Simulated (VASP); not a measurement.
# LaTiGe (P4/nmm) in VASP: single point with PBEsol

Aim: the single point of LaTiGe with PBEsol.

Program: VASP 6.6.1. These are calculated values, not measurements. Logs are shortened: lines on timing, memory, paths and dates and some standing lists are left out, and cuts for length are marked.

### 1 The cell of the first run

The structure is tetragonal, space group P4/nmm (No. 129). The conventional cell has a = 4.224 Å, b = 4.224 Å, c = 7.960 Å, α = 90.00°, β = 90.00°, γ = 90.00°. La (site symmetry 4mm) has 5 Ge at 3.06 to 3.19 Å and 4 Ti at 3.45 Å and 4 La at 3.90 Å within 4.0 Å. Within 3.9 Å of Ge (site symmetry 4mm) lie 4 Ti at 2.94 Å and 5 La at 3.06 to 3.19 Å. Within 3.9 Å of Ti (site symmetry -4m2) lie 4 Ge at 2.94 Å and 4 Ti at 2.99 Å and 4 La at 3.45 Å.

### 2 Single point, PBEsol

File INCAR:

```
SYSTEM = LaTiGe
PREC     = Accurate       ! precision mode
ENCUT    = 520            ! plane-wave cutoff, eV
EDIFF    = 1E-6           ! SCF threshold, eV
ISMEAR   = -1             ! smearing method
SIGMA    = 0.1            ! smearing width, eV
LREAL    = .False.        ! projectors in reciprocal space
LASPH    = .True.         ! aspherical terms in the spheres
NELM     = 60             ! most SCF steps
ALGO     = Normal         ! electronic algorithm
ISIF     = 2              ! what is computed and relaxed
LWAVE    = .False.        ! write WAVECAR
LCHARG   = .False.        ! write CHGCAR
GGA      = PS             ! functional
NBANDS   = 46             ! bands
```

File KPOINTS:

```
regular mesh
0
Gamma
  8 8 5
  0 0 0
```

File POSCAR:

```
LaTiGe
1.0
    4.2238560000      0.0000000000      0.0000000000
    0.0000000000      4.2238560000      0.0000000000
    0.0000000000      0.0000000000      7.9595010000
La Ge Ti
2 2 2
Direct
    0.2500000000      0.2500000000      0.6580000000
    0.7500000000      0.7500000000      0.3420000000
    0.2500000000      0.2500000000      0.2570000000
    0.7500000000      0.7500000000      0.7430000000
    0.7500000000      0.2500000000      0.0000000000
    0.2500000000      0.7500000000      0.0000000000
```

Potentials or basis: VASP PAW PBE potentials, release 64 (La, Ge_d, Ti_sv).

Command:

```sh
cat potpaw_PBE.64/La/POTCAR potpaw_PBE.64/Ge_d/POTCAR potpaw_PBE.64/Ti_sv/POTCAR > POTCAR
mpirun -np 1 vasp_std > vasp.out
```

OUTCAR:

```text
SYSTEM = LaTiGe
   PREC = Accurate
   ENCUT = 520
   EDIFF = 1E-6
   ISMEAR = -1
   LREAL = .False.
   LASPH = .True.
   NELM = 60
   ISIF = 2
   GGA = PS

 ion  position               nearest neighbor table
   1  0.250  0.250  0.658-   4 3.06   4 3.06   4 3.06   4 3.06   3 3.19
   2  0.750  0.750  0.342-   3 3.06   3 3.06   3 3.06   3 3.06   4 3.19
   3  0.250  0.250  0.257-   2 3.06   2 3.06   2 3.06   2 3.06   1 3.19
   4  0.750  0.750  0.743-   1 3.06   1 3.06   1 3.06   1 3.06   2 3.19
   5  0.750  0.250  0.000-
   6  0.250  0.750  0.000-

  LATTYP: Found a simple tetragonal cell.
 ALAT       =     4.2238560000
 C/A-ratio  =     1.8844158039

  Lattice vectors:

 A1 = (   4.2238560000,   0.0000000000,   0.0000000000)
 A2 = (   0.0000000000,   4.2238560000,   0.0000000000)
 A3 = (   0.0000000000,   0.0000000000,   7.9595010000)

Analysis of symmetry for initial positions (statically):
=====================================================================
 Subroutine PRICEL returns:
 Original cell was already a primitive cell.

 Routine SETGRP: Setting up the symmetry group for a
 simple tetragonal supercell.

 Subroutine GETGRP returns: Found 16 space group operations
 (whereof  4 operations were pure point group operations)
 out of a pool of 16 trial point group operations.

The static configuration has the point symmetry C_2h.
 The point group associated with its full space group is D_4h.

Analysis of symmetry for dynamics (positions and initial velocities):
=====================================================================
 Subroutine PRICEL returns:
 Original cell was already a primitive cell.

 Routine SETGRP: Setting up the symmetry group for a
 simple tetragonal supercell.

 Subroutine GETGRP returns: Found 16 space group operations
 (whereof  4 operations were pure point group operations)
 out of a pool of 16 trial point group operations.

The dynamic configuration has the point symmetry C_2h.
 The point group associated with its full space group is D_4h.

 Subroutine INISYM returns: Found 16 space group operations
 (whereof  4 operations are pure point group operations),
 and found     1 'primitive' translations

----------------------------------------------------------------------------------------

                                     Primitive cell

  volume of cell :     142.0051

  direct lattice vectors                    reciprocal lattice vectors
     4.223856000  0.000000000  0.000000000     0.236750495  0.000000000  0.000000000
     0.000000000  4.223856000  0.000000000     0.000000000  0.236750495  0.000000000
     0.000000000  0.000000000  7.959501000     0.000000000  0.000000000  0.125636017

  length of vectors
     4.223856000  4.223856000  7.959501000     0.236750495  0.236750495  0.125636017

  position of ions in fractional coordinates (direct lattice)
     0.250000000  0.250000000  0.658000000
     0.750000000  0.750000000  0.342000000
     0.250000000  0.250000000  0.257000000
     0.750000000  0.750000000  0.743000000
     0.750000000  0.250000000  0.000000000
     0.250000000  0.750000000  0.000000000

  ion indices of the primitive-cell ions
   primitive index   ion index
                 1           1
                 2           2
                 3           3
                 4           4
                 5           5
                 6           6

----------------------------------------------------------------------------------------

 KPOINTS: regular mesh

Automatic generation of k-mesh.
 Grid dimensions read from file:
 generate k-points for:    8    8    5

 Generating k-lattice:

  Cartesian coordinates                     Fractional coordinates (reciprocal lattice)
     0.029593812  0.000000000  0.000000000     0.125000000  0.000000000  0.000000000
     0.000000000  0.029593812  0.000000000     0.000000000  0.125000000  0.000000000
     0.000000000  0.000000000  0.025127203     0.000000000  0.000000000  0.200000000

  Length of vectors
     0.029593812  0.029593812  0.025127203

  Shift w.r.t. Gamma in fractional coordinates (k-lattice)
     0.000000000  0.000000000  0.000000000

 Subroutine IBZKPT returns following result:
 ===========================================

 Found     45 irreducible k-points:

 Following reciprocal coordinates:
            Coordinates               Weight
  0.000000  0.000000  0.000000      1.000000
  0.125000  0.000000  0.000000      4.000000
  0.250000  0.000000  0.000000      4.000000
  0.375000  0.000000  0.000000      4.000000
  0.500000  0.000000  0.000000      2.000000
  0.125000  0.125000  0.000000      4.000000
[... 16 lines left out ...]
  0.375000  0.125000  0.200000     16.000000
  0.500000  0.125000  0.200000      8.000000
 [... further k-points ...]
   k-points           NKPTS =     45   k-points in BZ     NKDIM =     45   number of bands    NBANDS=     46
   number of dos      NEDOS =    301   number of ions     NIONS =      6
   total plane-waves  NPLWV =  61440
   dimension x,y,z NGX =    32 NGY =   32 NGZ =   60
   dimension x,y,z NGXF=    64 NGYF=   64 NGZF=  120
   ions per type =               2   2   2
   NGX,Y,Z   is equivalent  to a cutoff of  12.59, 12.59, 12.53 a.u.
   NGXF,Y,Z  is equivalent  to a cutoff of  25.19, 25.19, 25.06 a.u.
 SYSTEM =  LaTiGe
   PREC   = accura    normal or accurate (medium, high low for compatibility)
   ISTART =      0    job   : 0-new  1-cont  2-samecut
   ICHARG =      2    charge: 1-file 2-atom 10-const
   ISPIN  =      1    spin polarized calculation?
   LNONCOLLINEAR =      F non collinear calculations
   LSORBIT =      F    spin-orbit coupling
   LASPH  =      T    aspherical Exc in radial PAW
   ENCUT  =  520.0 eV  38.22 Ry    6.18 a.u.   7.85  7.85 14.80*2*pi/ulx,y,z
   NELM   =     60;   NELMIN=  2; NELMDL= -5     # of ELM steps
   EDIFF  = 0.1E-05   stopping-criterion for ELM
   LREAL  =      F    real-space projection
[... 7 lines left out ...]
   TEBEG  =    0.0;   TEEND  =   0.0 temperature during run
   PSTRESS=    0.0 pullay stress
   NELECT =      74.0000    total number of electrons
   NUPDOWN=      -1.0000    fix difference up-down
   EMIN   =  10.00;   EMAX   =-10.00  energy-range for DOS
   EFERMI =   0.00;   METHOD = LEGACY
   ISMEAR =    -1;   SIGMA  =   0.10  broadening in eV -4-tet -1-fermi 0-gaus
   EFERMI_NEDOS =   21; number of points for ismear=-14 and -15
   IALGO  =     38    algorithm
   IMIX   =      4    mixing-type and parameters
     AMIX     =   0.40;   BMIX     =  1.00
     AMIX_MAG =   1.60;   BMIX_MAG =  1.00
  volume/ion in A,a.u.               =      23.67       159.72
  Fermi-wavevector in a.u.,A,eV,Ry     =   1.317399  2.489523 23.613463  1.735541
  Thomas-Fermi vector in A             =   2.447443
   LORBIT       =      0    0 simple, 1 ext, 2 COOP (PROOUT), +10 PAW based schemes
   GGA     = PS    functional components
   LHFCALC =     F    Hartree Fock is set to
   AEXX    =    0.0000 exact exchange contribution
   IVDW    =     0    specifies the selected vdW correction
   LEPSILON=     F    determine dielectric tensor
   LRPA    =     F    only Hartree local field effects (RPA)
 non-spin polarized calculation
  energy-cutoff  :      520.00
  volume of cell :      142.01
 maximum number of plane-waves:      3846
 NGX is ok and might be reduce to    32
   NGX = 15   NGY = 15   NGZ = 29

 number of electron      74.0000002 magnetization

 Free energy of the ion-electron system (eV)
  ---------------------------------------------------
  ext. energy  EPLUGINS =         0.00000000
  ---------------------------------------------------
  free energy    TOTEN  =       -40.52112736 eV

  energy without entropy =      -40.23528279  energy(sigma->0) =      -40.37820508

 E-fermi :   7.5168     XC(G=0): -10.7298

 val. band max:        7.5147234368   @ k =   0.3750   0.3750   0.0000
 cond. band min:       7.5290594750   @ k =   0.3750   0.3750   0.2000
 fundamental gap:      0.0143360382
 Fermi energy:         7.5167642541

 k-point     1 :       0.0000    0.0000    0.0000
  band No.  band energies     occupation
      1     -49.2143      2.00000
      2     -49.1559      2.00000
      3     -25.6232      2.00000
      4     -25.6232      2.00000
      5     -25.6118      2.00000
      6     -25.5438      2.00000
[... 38 lines left out ...]
     45       9.1693      0.00000
     46       9.6644      0.00000

 k-point     2 :       0.1250    0.0000    0.0000
  band No.  band energies     occupation
      1     -49.2121      2.00000
      2     -49.1581      2.00000
      3     -25.6153      2.00000
      4     -25.6142      2.00000
      5     -25.6089      2.00000
      6     -25.5460      2.00000
[... 38 lines left out ...]
     45       9.3817      0.00000
     46       9.5887      0.00000

 k-point     3 :       0.2500    0.0000    0.0000
  band No.  band energies     occupation
      1     -49.2057      2.00000
      2     -49.1644      2.00000
      3     -25.6009      2.00000
      4     -25.5921      2.00000
      5     -25.5885      2.00000
      6     -25.5527      2.00000
[... 38 lines left out ...]
     45       9.4022      0.00000
     46       9.5997      0.00000

 k-point     4 :       0.3750    0.0000    0.0000
  band No.  band energies     occupation
      1     -49.1961      2.00000
      2     -49.1738      2.00000
      3     -25.5891      2.00000
      4     -25.5630      2.00000
      5     -25.5563      2.00000
      6     -25.5499      2.00000
[... 920 lines left out ...]
     45       9.5413      0.00000
     46       9.6633      0.00000

 k-point    23 :       0.3750    0.1250    0.2000
  band No.  band energies     occupation
      1     -49.1953      2.00000
      2     -49.1746      2.00000
      3     -25.6030      2.00000
      4     -25.5877      2.00000
      5     -25.5637      2.00000
      6     -25.5189      2.00000
[... 38 lines left out ...]
     45       9.3513      0.00000
     46       9.5727      0.00000

 k-point    24 :       0.5000    0.1250    0.2000
  band No.  band energies     occupation
      1     -49.1849      2.00000
      2     -49.1849      2.00000
      3     -25.5755      2.00000
      4     -25.5755      2.00000
      5     -25.5659      2.00000
      6     -25.5659      2.00000
[... 38 lines left out ...]
     45       9.5097      0.00000
     46       9.5097      0.00000

 [... further k-points ...]
[... 5 lines left out ...]
  --------------------------------------------------------------------------------------
  -------------------------------------------------------------------------------------
  Total       -2.9464803     -2.9464803     -3.4237443      0.0000000      0.0000000      0.0000000
  in kB      -33.2437549    -33.2437549    -38.6285014      0.0000000      0.0000000      0.0000000
  external PRESSURE =     -35.0386704 kB  Pullay stress =       0.0000000 kB

 VOLUME and BASIS-vectors are now :
 -----------------------------------------------------------------------------
  energy-cutoff  :      520.00
  volume of cell :      142.01
      direct lattice vectors                 reciprocal lattice vectors
     4.223856000  0.000000000  0.000000000     0.236750495  0.000000000  0.000000000
     0.000000000  4.223856000  0.000000000     0.000000000  0.236750495  0.000000000
     0.000000000  0.000000000  7.959501000     0.000000000  0.000000000  0.125636017

 POSITION                                       TOTAL-FORCE (eV/Angst)
 -----------------------------------------------------------------------------------
      1.05596      1.05596      5.23735         0.000000     -0.000000     -0.047573
      3.16789      3.16789      2.72215         0.000000     -0.000000      0.047573
      1.05596      1.05596      2.04559         0.000000     -0.000000     -1.699082
      3.16789      3.16789      5.91391         0.000000     -0.000000      1.699082
      3.16789      1.05596      0.00000        -0.000000     -0.000000      0.000000
      1.05596      3.16789      0.00000         0.000000      0.000000     -0.000000
 -----------------------------------------------------------------------------------
    total drift:                                0.000000     -0.000000     -0.000000

  FREE ENERGIE OF THE ION-ELECTRON SYSTEM (eV)
  ---------------------------------------------------
  free  energy   TOTEN  =       -40.5211273605 eV

  energy  without entropy=      -40.2352827922  energy(sigma->0) =      -40.37820508
```

Wall time 16 min (1 thread of Intel Xeon Platinum 8488C (Sapphire Rapids), shared host); peak memory 0.46 GiB.

Results:

```yaml
Free_energy: -40.5211 eV
Pressure: -3.5 GPa
Largest_force: 1.699 eV/Å
Band_gap_on_the_k_mesh: zero (bands 37 and 38 overlap by 0.53 eV)
```

Forces in eV/Å, atoms in the order of the input:
```
La   0.000  0.000 -0.048
La   0.000  0.000  0.048
Ge   0.000  0.000 -1.699
Ge   0.000  0.000  1.699
Ti   0.000  0.000  0.000
Ti   0.000  0.000  0.000
```

Stress tensor (GPa, compression positive):
```
-3.32  0.00  0.00
 0.00 -3.32  0.00
 0.00  0.00 -3.86
```

Caveat: the cell stands under tension; the PAW data sets were made with another functional, which shifts forces and pressure a little; spin-orbit coupling is left out, which moves the levels of the heavy elements.
